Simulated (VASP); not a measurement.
# MnSi with optB86b-vdW + U: from relaxation to properties, part 7 of 11

How well does optB86b-vdW + U reproduce what experiment finds for MnSi? The cell is relaxed first, and properties follow on it. The start is a cell from a database of measured crystal structures.

VASP 6.6.1; optB86b-vdW, DFT+U (Mn d 4 eV), spin-polarised from a ferromagnetic start; plane waves and PAW (Mn_pv, Si).

Still holding for the runs below: The magnetic state follows from one typed start and may not be the lowest.

So far, moment of the cell, from the last line of the log (μB): step 2 (full relaxation (optB86b-vdW + U)) 13.6; step 3 (second relaxation) 13.6; step 6 (density of states (optB86b-vdW + U)) 13.8.

The database entry behind the starting cell differs from later determinations by our own check (0.1 to 0.3 % short, probably kX units), so it need not match the best structure at ambient conditions.

### 7. Vibrations at Γ (optB86b-vdW + U)

Zone-centre modes test whether the atoms sit at a minimum within this cell. IBRION = 6 takes the force constants from differences of forces between displaced cells, so the forces must be tight.

File INCAR:

```
SYSTEM = MnSi
PREC = Accurate
ENCUT = 400
EDIFF = 1E-08
NELM = 100
ISMEAR = 1
SIGMA = 0.2
LREAL = .FALSE.
ALGO = Normal
GGA = MK
AGGAC = 0
LUSE_VDW = .TRUE.
PARAM1 = 0.1234
PARAM2 = 1
LASPH = .TRUE.
NBANDS = 55
ISPIN = 2
MAGMOM = 3.754 3.754 3.754 3.754 -0.182 -0.182 -0.182 -0.182
LDAU = .TRUE.
LDAUTYPE = 2
LDAUL = 2 -1
LDAUU = 4 0
LDAUJ = 0 0
LDAUPRINT = 1
LMAXMIX = 4
LORBIT = 11
LWAVE = .FALSE.
LCHARG = .FALSE.
KPAR = 4
IBRION = 6
NFREE = 2
POTIM = 0.015
ISIF = 2
NSW = 1
```

File POSCAR:

```
MnSi
1.0
    4.8891175910      0.0000000000      0.0000000000
    0.0000000000      4.8891175910      0.0000000000
    0.0000000000      0.0000000000      4.8891175910
Mn Si
4 4
Direct
    0.1443646528      0.1443646528      0.1443646528
    0.3556353472      0.8556353472      0.6443646528
    0.6443646528      0.3556353472      0.8556353472
    0.8556353472      0.6443646528      0.3556353472
    0.8441778057      0.8441778057      0.8441778057
    0.6558221943      0.1558221943      0.3441778057
    0.3441778057      0.6558221943      0.1558221943
    0.1558221943      0.3441778057      0.6558221943
```

File KPOINTS:

```
Automatic mesh
0
Gamma
6 6 6
0 0 0
```

PAW data sets: Mn_pv and Si (PBE family, release 64).

Run with:

```sh
> mpirun -np 4 vasp_std
```

Log:

```text
[... set-up lines as in an earlier step ...]
 entering main loop
       N       E                     dE             d eps       ncg     rms          rms(c)
DAV:   1     0.700644009046E+03    0.70064E+03   -0.30675E+04  5536   0.116E+03
DAV:   2     0.159486841630E+02   -0.68470E+03   -0.64317E+03  5301   0.375E+02
DAV:   3    -0.308700589493E+02   -0.46819E+02   -0.44898E+02  5852   0.110E+02
DAV:   4    -0.320073500818E+02   -0.11373E+01   -0.11309E+01  6101   0.162E+01
DAV:   5    -0.320248278735E+02   -0.17478E-01   -0.17476E-01  5828   0.229E+00    0.261E+01
DAV:   6    -0.339678687697E+02   -0.19430E+01   -0.51644E+01  5762   0.592E+01    0.325E+01
DAV:   7    -0.293853649061E+02    0.45825E+01   -0.14790E+01  5696   0.335E+01    0.110E+01
DAV:   8    -0.297850486836E+02   -0.39968E+00   -0.10548E+00  6420   0.451E+00    0.680E+00
DAV:   9    -0.296657177377E+02    0.11933E+00   -0.39102E-01  6562   0.427E+00    0.533E+00
DAV:  10    -0.298089034208E+02   -0.14319E+00   -0.11470E-01  5851   0.238E+00    0.300E+00
DAV:  11    -0.298605891464E+02   -0.51686E-01   -0.42799E-02  6599   0.127E+00    0.572E-01
DAV:  12    -0.298619880206E+02   -0.13989E-02   -0.72515E-03  5729   0.371E-01    0.276E-01
DAV:  13    -0.298623399124E+02   -0.35189E-03   -0.47049E-04  6216   0.104E-01    0.986E-02
DAV:  14    -0.298623557281E+02   -0.15816E-04   -0.90625E-05  5793   0.522E-02    0.622E-02
DAV:  15    -0.298623665333E+02   -0.10805E-04   -0.28614E-05  6038   0.295E-02    0.355E-02
DAV:  16    -0.298623737902E+02   -0.72570E-05   -0.70464E-06  5771   0.150E-02    0.252E-02
DAV:  17    -0.298623797236E+02   -0.59333E-05   -0.22818E-06  6428   0.774E-03    0.137E-02
DAV:  18    -0.298623821608E+02   -0.24372E-05   -0.20366E-06  6278   0.680E-03    0.277E-03
DAV:  19    -0.298623822003E+02   -0.39450E-07   -0.21203E-07  5505   0.203E-03    0.173E-03
DAV:  20    -0.298623820136E+02    0.18665E-06   -0.24534E-08  4375   0.116E-03    0.609E-04
DAV:  21    -0.298623820679E+02   -0.54275E-07   -0.11426E-08  3167   0.490E-04    0.461E-04
DAV:  22    -0.298623820910E+02   -0.23116E-07   -0.24056E-09  2972   0.275E-04    0.126E-04
DAV:  23    -0.298623820890E+02    0.19700E-08   -0.42397E-10  2920   0.111E-04
   1 F= -.29862382E+02 E0= -.29862392E+02  d E =0.295921E-04  mag=    13.7854
 Found     2 degrees of freedom:
 Finite differences POTIM= 0.01500 DOF=   2
 bond charge predicted
       N       E                     dE             d eps       ncg     rms          rms(c)
DAV:   1    -0.298300059796E+02    0.32376E-01   -0.11457E+00 34471   0.203E+01    0.934E-01
DAV:   2    -0.298607918947E+02   -0.30786E-01   -0.26349E-01 25143   0.271E+00    0.406E-01
DAV:   3    -0.298620730457E+02   -0.12812E-02   -0.79911E-03 28003   0.693E-01    0.160E-01
DAV:   4    -0.298620743136E+02   -0.12679E-05   -0.59539E-04 28816   0.229E-01    0.116E-01
DAV:   5    -0.298620393079E+02    0.35006E-04   -0.53683E-05 32542   0.102E-01    0.843E-02
DAV:   6    -0.298620139152E+02    0.25393E-04   -0.56036E-05 34317   0.123E-01    0.244E-02
DAV:   7    -0.298620162669E+02   -0.23517E-05   -0.17335E-05 27398   0.370E-02    0.813E-03
DAV:   8    -0.298620164476E+02   -0.18078E-06   -0.14603E-06 27576   0.135E-02    0.475E-03
DAV:   9    -0.298620165022E+02   -0.54615E-07   -0.22665E-07 28670   0.637E-03    0.239E-03
DAV:  10    -0.298620165427E+02   -0.40443E-07   -0.95731E-08 28662   0.329E-03    0.730E-04
DAV:  11    -0.298620165613E+02   -0.18639E-07   -0.14663E-08 17896   0.938E-04    0.384E-04
DAV:  12    -0.298620165599E+02    0.14461E-08   -0.42161E-09 15477   0.797E-04
   2 F= -.29862017E+02 E0= -.29862032E+02  d E =0.473973E-04  mag=    13.7887
[...]
3 F= -.29861391E+02 E0= -.29861396E+02  d E =0.153134E-04  mag=    13.7818
[...]
4 F= -.29862124E+02 E0= -.29862157E+02  d E =0.985501E-04  mag=    13.7878
 Finite differences progress:
  Degree of freedom:   2/  2
  Displacement:        1/  2
  Total:               3/  4
 bond charge predicted
       N       E                     dE             d eps       ncg     rms          rms(c)
DAV:   1    -0.298610944691E+02    0.10296E-02   -0.10521E-01 24647   0.949E-01    0.174E-01
DAV:   2    -0.298617120455E+02   -0.61758E-03   -0.77942E-03 29563   0.896E-01    0.204E-01
DAV:   3    -0.298615721754E+02    0.13987E-03   -0.98648E-04 28909   0.533E-01    0.817E-02
DAV:   4    -0.298615575564E+02    0.14619E-04   -0.18070E-04 27552   0.770E-02    0.295E-02
DAV:   5    -0.298615616026E+02   -0.40462E-05   -0.32215E-05 32483   0.673E-02    0.150E-02
DAV:   6    -0.298615642118E+02   -0.26092E-05   -0.11290E-05 28125   0.318E-02    0.891E-03
DAV:   7    -0.298615653847E+02   -0.11729E-05   -0.20317E-06 28445   0.133E-02    0.529E-03
DAV:   8    -0.298615656477E+02   -0.26306E-06   -0.65794E-07 28706   0.126E-02    0.319E-03
DAV:   9    -0.298615656949E+02   -0.47199E-07   -0.15848E-07 28544   0.611E-03    0.990E-04
DAV:  10    -0.298615656880E+02    0.69613E-08   -0.43599E-08 26197   0.147E-03
   5 F= -.29861566E+02 E0= -.29861556E+02  d E =-.285763E-04  mag=    13.7831
 Finite differences progress:
  Degree of freedom:   2/  2
  Displacement:        2/  2
  Total:               4/  4
```

The job ended after 7.2 min (4 MPI ranks of Intel Xeon 6975P-C (Granite Rapids), shared host; peak memory 4.7 GiB; 29 min of CPU time).

From OUTCAR (step 7):

```text
   k-points           NKPTS =     24   k-points in BZ     NKDIM =     24   number of bands    NBANDS=     55

   NELECT =      68.0000    total number of electrons

atom =   1  type =  1  l = 2

 onsite density matrix

spin component  1

  0.8876 -0.0093 -0.0029 -0.0093 -0.0005
 -0.0093  0.8877  0.0019 -0.0093 -0.0024
 -0.0029  0.0019  0.8782  0.0012 -0.0000
 -0.0093 -0.0093  0.0012  0.8877  0.0027
 -0.0005 -0.0024 -0.0000  0.0027  0.8783

spin component  2

  0.1180  0.0066 -0.0039  0.0067  0.0118
  0.0066  0.1177 -0.0081  0.0073 -0.0097
 -0.0039 -0.0081  0.1406  0.0119 -0.0001
  0.0067  0.0073  0.0119  0.1175 -0.0019
  0.0118 -0.0097 -0.0001 -0.0019  0.1406

 occupancies and eigenvectors

  o =  0.1040  v =  0.0000  0.0000  0.0000  0.0000  0.0000  0.1601 -0.7151 -0.3228  0.5596 -0.2135      0.0000  0.0000  0.0000  0.0000  0.0000  0.0000  0.0000  0.0000  0.0000  0.0000
  o =  0.1050  v =  0.0000  0.0000  0.0000  0.0000  0.0000  0.7370 -0.2221  0.1975 -0.5077 -0.3327      0.0000  0.0000  0.0000  0.0000  0.0000  0.0000  0.0000  0.0000  0.0000  0.0000
  o =  0.1315  v =  0.0000  0.0000  0.0000  0.0000  0.0000  0.5724  0.5804  0.0032  0.5792 -0.0014      0.0000  0.0000  0.0000  0.0000  0.0000  0.0000  0.0000  0.0000  0.0000  0.0000
  o =  0.1467  v =  0.0000  0.0000  0.0000  0.0000  0.0000  0.1701  0.1424 -0.9013 -0.3054  0.2128      0.0000  0.0000  0.0000  0.0000  0.0000  0.0000  0.0000  0.0000  0.0000  0.0000
  o =  0.1472  v =  0.0000  0.0000  0.0000  0.0000  0.0000 -0.2731  0.2866 -0.2110 -0.0183 -0.8936      0.0000  0.0000  0.0000  0.0000  0.0000  0.0000  0.0000  0.0000  0.0000  0.0000
  o =  0.8692  v =  0.5773  0.5783 -0.0063  0.5763  0.0120  0.0000  0.0000  0.0000  0.0000  0.0000      0.0000  0.0000  0.0000  0.0000  0.0000  0.0000  0.0000  0.0000  0.0000  0.0000
  o =  0.8775  v =  0.1519 -0.0556  0.9436 -0.0918  0.2738  0.0000  0.0000  0.0000  0.0000  0.0000      0.0000  0.0000  0.0000  0.0000  0.0000  0.0000  0.0000  0.0000  0.0000  0.0000
  o =  0.8776  v = -0.0281  0.1308 -0.2740 -0.1258  0.9440  0.0000  0.0000  0.0000  0.0000  0.0000      0.0000  0.0000  0.0000  0.0000  0.0000  0.0000  0.0000  0.0000  0.0000  0.0000
  o =  0.8976  v = -0.8006  0.4387  0.1850  0.3634  0.0175  0.0000  0.0000  0.0000  0.0000  0.0000      0.0000  0.0000  0.0000  0.0000  0.0000  0.0000  0.0000  0.0000  0.0000  0.0000
  o =  0.8976  v =  0.0438  0.6730  0.0160 -0.7153 -0.1826  0.0000  0.0000  0.0000  0.0000  0.0000      0.0000  0.0000  0.0000  0.0000  0.0000  0.0000  0.0000  0.0000  0.0000  0.0000

atom =   2  type =  1  l = 2

 onsite density matrix

spin component  1

  0.8873  0.0094 -0.0030  0.0094 -0.0003
  0.0094  0.8873 -0.0018 -0.0095  0.0023
 -0.0030 -0.0018  0.8780 -0.0009 -0.0001
  0.0094 -0.0095 -0.0009  0.8872 -0.0036
 -0.0003  0.0023 -0.0001 -0.0036  0.8781

spin component  2

  0.1193 -0.0068 -0.0039 -0.0067  0.0112
 -0.0068  0.1188  0.0079  0.0078  0.0094
 -0.0039  0.0079  0.1408 -0.0124 -0.0001
 -0.0067  0.0078 -0.0124  0.1191  0.0040
  0.0112  0.0094 -0.0001  0.0040  0.1400

 occupancies and eigenvectors

  o =  0.1049  v =  0.0000  0.0000  0.0000  0.0000  0.0000 -0.1821  0.5417 -0.3876 -0.7233 -0.0049      0.0000  0.0000  0.0000  0.0000  0.0000  0.0000  0.0000  0.0000  0.0000  0.0000
  o =  0.1059  v =  0.0000  0.0000  0.0000  0.0000  0.0000  0.7168  0.5296  0.0311  0.2023 -0.4048      0.0000  0.0000  0.0000  0.0000  0.0000  0.0000  0.0000  0.0000  0.0000  0.0000
  o =  0.1331  v =  0.0000  0.0000  0.0000  0.0000  0.0000 -0.6133  0.5528  0.0209  0.5578 -0.0823      0.0000  0.0000  0.0000  0.0000  0.0000  0.0000  0.0000  0.0000  0.0000  0.0000
  o =  0.1463  v =  0.0000  0.0000  0.0000  0.0000  0.0000 -0.1556 -0.3466 -0.5626  0.0860 -0.7292      0.0000  0.0000  0.0000  0.0000  0.0000  0.0000  0.0000  0.0000  0.0000  0.0000
  o =  0.1477  v =  0.0000  0.0000  0.0000  0.0000  0.0000  0.2297  0.0179 -0.7293  0.3427  0.5455      0.0000  0.0000  0.0000  0.0000  0.0000  0.0000  0.0000  0.0000  0.0000  0.0000
[...]
0.705816  0.705816  0.705816     0.362243   -0.009779    0.067094
      1.738743  4.183302  3.150375    -0.078000   -0.282583   -0.190538
      3.150375  1.738743  4.183302    -0.309658    0.177757    0.183304
      4.183302  3.150375  1.738743     0.130585   -0.095047   -0.306748
      4.127285  4.127285  4.127285    -0.002788   -0.154714    0.296805
      3.206392  0.761833  1.682726    -0.338610    0.159805   -0.122346
      1.682726  3.206392  0.761833    -0.071529   -0.011660    0.162825
      0.761833  1.682726  3.206392     0.264293    0.302860    0.011634

   8 f  =    7.001770 THz    43.993416 2PiTHz  233.553896 cm-1    28.956980 meV
             X         Y         Z           dx          dy          dz
      0.705816  0.705816  0.705816     0.036193    0.035123   -0.352607
      1.738743  4.183302  3.150375    -0.259222   -0.147937    0.269772
      3.150375  1.738743  4.183302     0.032448    0.279918   -0.200915
      4.183302  3.150375  1.738743     0.327863    0.096859    0.118080
      4.127285  4.127285  4.127285     0.232304   -0.292154   -0.033545
      3.206392  0.761833  1.682726     0.006958   -0.081102    0.150612
      1.682726  3.206392  0.761833    -0.329311   -0.105421   -0.208433
      0.761833  1.682726  3.206392    -0.103965    0.105631    0.325500

   9 f  =    7.001770 THz    43.993416 2PiTHz  233.553896 cm-1    28.956980 meV
             X         Y         Z           dx          dy          dz
      0.705816  0.705816  0.705816    -0.047974   -0.365379   -0.077449
      1.738743  4.183302  3.150375     0.248096   -0.181915    0.160467
      3.150375  1.738743  4.183302     0.194655    0.157733    0.246707
      4.183302  3.150375  1.738743    -0.101414    0.341198   -0.163689
      4.127285  4.127285  4.127285    -0.247378   -0.076671    0.161091
      3.206392  0.761833  1.682726    -0.021532   -0.288190   -0.278417
      1.682726  3.206392  0.761833     0.040080    0.322365   -0.212632
      0.761833  1.682726  3.206392    -0.185766    0.110846    0.095306

  10 f  =    6.445088 THz    40.495681 2PiTHz  214.984986 cm-1    26.654729 meV
             X         Y         Z           dx          dy          dz
      0.705816  0.705816  0.705816    -0.160862   -0.233820    0.051753
      1.738743  4.183302  3.150375    -0.064486   -0.317304   -0.138454
      3.150375  1.738743  4.183302    -0.204303    0.172099   -0.299864
      4.183302  3.150375  1.738743    -0.300680    0.088615    0.213164
      4.127285  4.127285  4.127285     0.179800   -0.083644   -0.096827
      3.206392  0.761833  1.682726     0.257300   -0.039692    0.218084
      1.682726  3.206392  0.761833     0.330910    0.242772    0.088288
      0.761833  1.682726  3.206392     0.253409    0.286723    0.032969

  11 f  =    6.445088 THz    40.495681 2PiTHz  214.984986 cm-1    26.654729 meV
             X         Y         Z           dx          dy          dz
      0.705816  0.705816  0.705816     0.319625   -0.236122   -0.086309
      1.738743  4.183302  3.150375     0.050686   -0.003161    0.328247
      3.150375  1.738743  4.183302    -0.252049   -0.311239   -0.021241
      4.183302  3.150375  1.738743     0.016889   -0.078278    0.263178
    [... 144 further lines ...]
      3.206392  0.761833  1.682726    -0.014901    0.015679    0.289870
      1.682726  3.206392  0.761833    -0.014769    0.013161    0.290008
      0.761833  1.682726  3.206392    -0.012005    0.015807    0.289993

 ELASTIC MODULI CONTR FROM IONIC RELAXATION (kBar)
 Direction    XX          YY          ZZ          XY          YZ          ZX
 --------------------------------------------------------------------------------
 XX        -378.9855    188.9401    188.9401     -0.0000     -0.0000      0.0000
 YY         188.9401   -378.9855    188.9401      0.0000      0.0000      0.0000
 ZZ         188.9401    188.9401   -378.9855     -0.0000     -0.0000     -0.0000
 XY          -0.0000      0.0000     -0.0000   -419.0790     -0.0000     -0.0000
 YZ          -0.0000      0.0000     -0.0000      0.0000   -419.0790      0.0000
 ZX           0.0000      0.0000     -0.0000     -0.0000      0.0000   -419.0790
 --------------------------------------------------------------------------------

 magnetization (x)
# of ion       s       p       d       tot
------------------------------------------
    1        0.006   0.001   3.774   3.781
    2        0.006   0.001   3.774   3.781
    3        0.006   0.001   3.774   3.781
    4        0.006   0.001   3.774   3.781
    5       -0.018  -0.154   0.000  -0.172
    6       -0.018  -0.154   0.000  -0.172
    7       -0.018  -0.154   0.000  -0.172
    8       -0.018  -0.154   0.000  -0.172
--------------------------------------------------
tot         -0.048  -0.610  15.095  14.437

[... 7 parts as in an earlier step ...]

[... 14 further parts left out ...]
[key lines of the parts left out:]
E-fermi :   8.9208
```

CONTCAR:

```
MnSi
   1.00000000000000
     4.8891175909999998    0.0000000000000000    0.0000000000000000
     0.0000000000000000    4.8891175909999998    0.0000000000000000
     0.0000000000000000    0.0000000000000000    4.8891175909999998
  Mn              Si
     4     4
Direct
     0.1443646528000002    0.1443646528000002    0.1443646528000002
     0.3556353471999998    0.8556353471999998    0.6443646528000002
     0.6443646528000002    0.3556353471999998    0.8556353471999998
     0.8556353471999998    0.6443646528000002    0.3556353471999998
     0.8411097674045794    0.8441778056999995    0.8441778056999995
     0.6558221943000007    0.1558221943000007    0.3441778056999993
     0.3441778056999993    0.6558221943000007    0.1558221943000007
     0.1558221943000007    0.3441778056999993    0.6558221943000007
```

The last energy, forces, stress and levels in OUTCAR belong to the last displaced cell, not to the cell of POSCAR. A U on the itinerant d states of such a compound is hard to justify; it moves the bands at the Fermi level.

Numbers from this step:

```yaml
bands: 55
pressure_of_the_cell: 0.8263 GPa
largest_force_of_the_cell: 0.03547 eV/Å
```

The modes at Γ (shares of kinetic energy by element, %):

| mode | frequency (cm⁻¹) | symmetry | Mn % | Si % |
| --- | --- | --- | --- | --- |
| 1 | -0.8 | acoustic | 66 | 34 |
| 2 | -0.8 | acoustic | 66 | 34 |
| 3 | -0.8 | acoustic | 66 | 34 |
| 4 | 78.0 | E | 62 | 38 |
| 5 | 78.0 | E | 62 | 38 |
| 6 | 95.3 | T | 44 | 56 |
| 7 | 95.3 | T | 44 | 56 |
| 8 | 95.3 | T | 44 | 56 |
| 9 | 123.9 | T | 58 | 42 |
| 10 | 123.9 | T | 58 | 42 |
| 11 | 123.9 | T | 58 | 42 |
| 12 | 175.3 | A | 99 | 1 |
| 13 | 215.0 | T | 51 | 49 |
| 14 | 215.0 | T | 51 | 49 |
| 15 | 215.0 | T | 51 | 49 |
| 16 | 233.6 | T | 54 | 46 |
| 17 | 233.6 | T | 54 | 46 |
| 18 | 233.6 | T | 54 | 46 |
| 19 | 233.8 | E | 38 | 62 |
| 20 | 233.8 | E | 38 | 62 |
| 21 | 296.7 | A | 1 | 99 |
| 22 | 314.4 | T | 27 | 73 |
| 23 | 314.4 | T | 27 | 73 |
| 24 | 314.4 | T | 27 | 73 |

Displacements in mode 4 (78.0 cm⁻¹), the largest set to 1:
```
Mn1  0.40  0.51 -0.91
Mn2 -0.40 -0.51 -0.91
Mn3  0.40 -0.51  0.91
Mn4 -0.40  0.51  0.91
Si5 -0.55 -0.45  1.00
Si6  0.55  0.45  1.00
Si7 -0.55  0.45 -1.00
Si8  0.55 -0.45 -1.00
```

Displacements in mode 16 (233.6 cm⁻¹), the largest set to 1:
```
Mn1 -0.11 -0.81 -0.17
Mn2  0.55 -0.40  0.36
Mn3  0.43  0.35  0.55
Mn4 -0.22  0.76 -0.36
Si5 -0.77 -0.24  0.50
Si6 -0.07 -0.89 -0.86
Si7  0.12  1.00 -0.66
Si8 -0.58  0.34  0.30
```

The three acoustic modes lie within 0.8 cm⁻¹ of zero, and all others are real. By the characters of their eigenvectors the optical modes sort into (cm⁻¹) Raman active: E 78, T 95, T 124, A 175, T 215, T 234, E 234, A 297, T 314; infrared active: T 95, T 124, T 215, T 234, T 314.

(Continued in part 8 of 11.)

[Lines on the potential files, build, host, timing and source positions are cut from VASP's logs without a mark.]

[Logs are printed without paths, hosts, clocks, repeated set-up lines and the standing remarks that a program may print on its own settings, such as how far it seeks lower states.]

[Hosts, paths, dates, database ids (printed as entryN), source tags and the programs' standing remarks are cut or masked in the printed files.]

[A measured line is paired with the nearest computed mode of its activity, which favours agreement.]

[In band tables of VASP the shares of atoms and orbitals are scaled to a sum of 1 inside the atoms' spheres.]
